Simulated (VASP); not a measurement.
## Shielding tensors and field gradients of Si

What are the shielding tensors of Si? The cell has space group Fd-3m. The start is a computed cell from the Materials Project.

Calculated with VASP 6.6.1; PBE; plane waves and PAW (Si), in the first sound run; inputs show where later runs differ.

## 1. The structure

The structure is cubic, space group Fd-3m (No. 227). The conventional cell has a = 5.444 Å, b = 5.444 Å, c = 5.444 Å, α = 90.00°, β = 90.00°, γ = 90.00°. Nearest to Si lie 4 Si at 2.36 Å.

Coordinates:

```
Si
1.0
     0.00000    2.72185    2.72185
     2.72185    0.00000    2.72185
     2.72185    2.72185    0.00000
Si
2
Direct
  0.50000 0.50000 0.50000
  0.75000 0.75000 0.75000
```

## 2. Ground state

A ground-state run shows first whether the cell has a gap, which the next steps need; its size sets how fine their mesh has to be.

Contents of INCAR:

```
SYSTEM = Si
PREC = Accurate
ENCUT = 400
EDIFF = 1E-07
NELM = 100
ISMEAR = 0
SIGMA = 0.01
LREAL = .FALSE.
ALGO = Normal
GGA = PE
NBANDS = 10
LORBIT = 11
LWAVE = .FALSE.
LCHARG = .FALSE.
KPAR = 2
```

Contents of POSCAR:

```
Si
1.0
    0.0000000000      2.7218511865      2.7218511865
    2.7218511865      0.0000000000      2.7218511865
    2.7218511865      2.7218511865      0.0000000000
Si
2
Direct
    0.5000000000      0.5000000000      0.5000000000
    0.7500000000      0.7500000000      0.7500000000
```

Contents of KPOINTS:

```
Automatic mesh
0
Gamma
7 7 7
0 0 0
```

The projector-augmented-wave data sets are Si (PBE family, release 64).

Started as:

```console
mpirun -np 2 vasp_std
```

Output:

```text
[banner, memory and clock lines left out]
running    2 mpi-ranks, on    1 nodes
 distrk:  each k-point on    1 cores,    2 groups
 distr:  one band on    1 cores,    1 groups

 POSCAR found type information on POSCAR Si
 POSCAR found :  1 types and       2 ions
 LDA part: xc-table for (Slater+PW92), standard interpolation
 POSCAR, INCAR and KPOINTS ok, starting setup
 FFT: planning ... GRIDC
 FFT: planning ... GRID_SOFT
 FFT: planning ... GRID
 WAVECAR not read
 entering main loop
       N       E                     dE             d eps       ncg     rms          rms(c)
DAV:   1     0.444995731279E+01    0.44500E+01   -0.28709E+03   400   0.520E+02
DAV:   2    -0.105428479951E+02   -0.14993E+02   -0.14303E+02   572   0.769E+01
DAV:   3    -0.110124506389E+02   -0.46960E+00   -0.46853E+00   494   0.120E+01
DAV:   4    -0.110157350075E+02   -0.32844E-02   -0.32839E-02   498   0.128E+00
DAV:   5    -0.110157639714E+02   -0.28964E-04   -0.28963E-04   492   0.106E-01    0.484E+00
DAV:   6    -0.108929908853E+02    0.12277E+00   -0.73073E-02   448   0.119E+00    0.295E+00
DAV:   7    -0.108366918009E+02    0.56299E-01   -0.14045E-01   470   0.176E+00    0.181E-01
DAV:   8    -0.108379044529E+02   -0.12127E-02   -0.50273E-03   454   0.415E-01    0.799E-02
DAV:   9    -0.108381088102E+02   -0.20436E-03   -0.19966E-04   526   0.912E-02    0.586E-02
DAV:  10    -0.108381337020E+02   -0.24892E-04   -0.23963E-05   470   0.299E-02    0.623E-03
DAV:  11    -0.108381340623E+02   -0.36023E-06   -0.14807E-06   518   0.687E-03    0.292E-03
DAV:  12    -0.108381342966E+02   -0.23438E-06   -0.46809E-07   432   0.449E-03    0.123E-03
DAV:  13    -0.108381343172E+02   -0.20526E-07   -0.28395E-09   248   0.392E-04
   1 F= -.10838134E+02 E0= -.10838134E+02  d E =-.639665E-49
```

Elapsed: 2.4 s, on 2 MPI ranks of Intel Xeon 6975P-C (Granite Rapids), shared host; peak memory 0.26 GiB; 3.7 s of CPU time.

Lines that name or quote the potential files are left out of all logs, and their timing lines are given in words.

OUTCAR, selected parts (step 2):

```text
ion  position               nearest neighbor table
   1  0.500  0.500  0.500-   2 2.36   2 2.36   2 2.36   2 2.36
   2  0.750  0.750  0.750-   1 2.36   1 2.36   1 2.36   1 2.36

  LATTYP: Found a face centered cubic cell.
 ALAT       =     5.4437023730

 Subroutine GETGRP returns: Found 48 space group operations
 (whereof 24 operations were pure point group operations)

The static configuration has the point symmetry T_d .
 The point group associated with its full space group is O_h .

 Found     20 irreducible k-points:

   k-points           NKPTS =     20   k-points in BZ     NKDIM =     20   number of bands    NBANDS=     10

   dimension x,y,z NGX =    28 NGY =   28 NGZ =   28
   dimension x,y,z NGXF=    56 NGYF=   56 NGZF=   56

   ENCUT  =  400.0 eV  29.40 Ry    5.42 a.u.   6.28  6.28  6.28*2*pi/ulx,y,z

   NELECT =       8.0000    total number of electrons

 k-points in reciprocal lattice and weights: Automatic mesh
   0.00000000  0.00000000  0.00000000       0.003
   0.14285714  0.00000000  0.00000000       0.023
   0.28571429  0.00000000  0.00000000       0.023
   0.42857143  0.00000000  0.00000000       0.023
   0.14285714  0.14285714  0.00000000       0.017
   0.28571429  0.14285714  0.00000000       0.070
   0.42857143  0.14285714  0.00000000       0.070
  -0.42857143  0.14285714  0.00000000       0.070
  -0.28571429  0.14285714  0.00000000       0.070
[...]
-0.42857143  0.42857143  0.14285714       0.070
  -0.28571429  0.42857143  0.14285714       0.070

 average (electrostatic) potential at core
       1 -83.3230       2 -83.3230

 E-fermi :   5.8589

 k-point     1 :       0.0000    0.0000    0.0000
  band No.  band energies     occupation
      1      -6.1518      2.00000
      2       5.7572      2.00000
      3       5.7572      2.00000
      4       5.7572      2.00000
      5       8.3187      0.00000
      6       8.3187      0.00000
      7       8.3187      0.00000
      8       9.0484      0.00000
      9      13.4740      0.00000
    ...

 k-point     2 :       0.1429    0.0000    0.0000
  band No.  band energies     occupation
      1      -5.8873      2.00000
      2       3.8306      2.00000
      3       5.4028      2.00000
      4       5.4028      2.00000
      5       8.1783      0.00000
      6       8.8367      0.00000
      7       8.8367      0.00000
      8      10.7258      0.00000
      9      12.9186      0.00000
    ...

 k-point     3 :       0.2857    0.0000    0.0000
  band No.  band energies     occupation
      1      -5.1253      2.00000
      2       1.2228      2.00000
      3       4.8900      2.00000
      4       4.8900      2.00000
      5       7.6395      0.00000
      6       9.2892      0.00000
      7       9.2892      0.00000
      8      13.1711      0.00000
      9      13.2076      0.00000
    ...

  Total        0.3199918      0.3199918      0.3199918      0.0000000     -0.0000000      0.0000000
  in kB       12.7123649     12.7123649     12.7123649      0.0000000     -0.0000000      0.0000000
  external PRESSURE =      12.7123649 kB  Pullay stress =       0.0000000 kB

  energy-cutoff  :      400.00
  volume of cell :       40.33
      direct lattice vectors                 reciprocal lattice vectors
     0.000000000  2.721851186  2.721851186    -0.183698507  0.183698507  0.183698507
     2.721851186  0.000000000  2.721851186     0.183698507 -0.183698507  0.183698507
     2.721851186  2.721851186  0.000000000     0.183698507  0.183698507 -0.183698507

 POSITION                                       TOTAL-FORCE (eV/Angst)
 -----------------------------------------------------------------------------------
      2.72185      2.72185      2.72185        -0.000000     -0.000000     -0.000000
      4.08278      4.08278      4.08278         0.000000      0.000000      0.000000
 -----------------------------------------------------------------------------------
    total drift:                               -0.000000      0.000000     -0.000000

  FREE ENERGIE OF THE ION-ELECTRON SYSTEM (eV)
  ---------------------------------------------------
  free  energy   TOTEN  =       -10.8381343172 eV

  energy  without entropy=      -10.8381343172  energy(sigma->0) =      -10.83813432

 total charge
# of ion       s       p       d       tot
------------------------------------------
    1        0.750   0.939   0.000   1.689
    2        0.750   0.939   0.000   1.689
--------------------------------------------------
tot          1.500   1.878   0.000   3.377

[... 3 further parts left out ...]
```

The gap is read on the k-mesh alone, so it is an upper bound where the band edges lie off the mesh.

Numbers from this step:

```yaml
free_energy_toten: -10.84 eV
fermi_energy: 5.859 eV
pressure: 1.271 GPa
gap_on_the_k_mesh: 0.5858 eV
least_direct_gap_on_the_k_mesh: 2.561 eV
```

The cell has a gap of 0.586 eV on this mesh.

(Continued in part 2 of 4.)

[Lines on the potential files, build, host, timing and source positions are cut from VASP's logs without a mark.]

[Logs are printed without paths, hosts, clocks, repeated set-up lines and the standing remarks that a program may print on its own settings, such as how far it seeks lower states.]

[Hosts, paths, dates, database ids (printed as entryN), source tags and the programs' standing remarks are cut or masked in the printed files.]
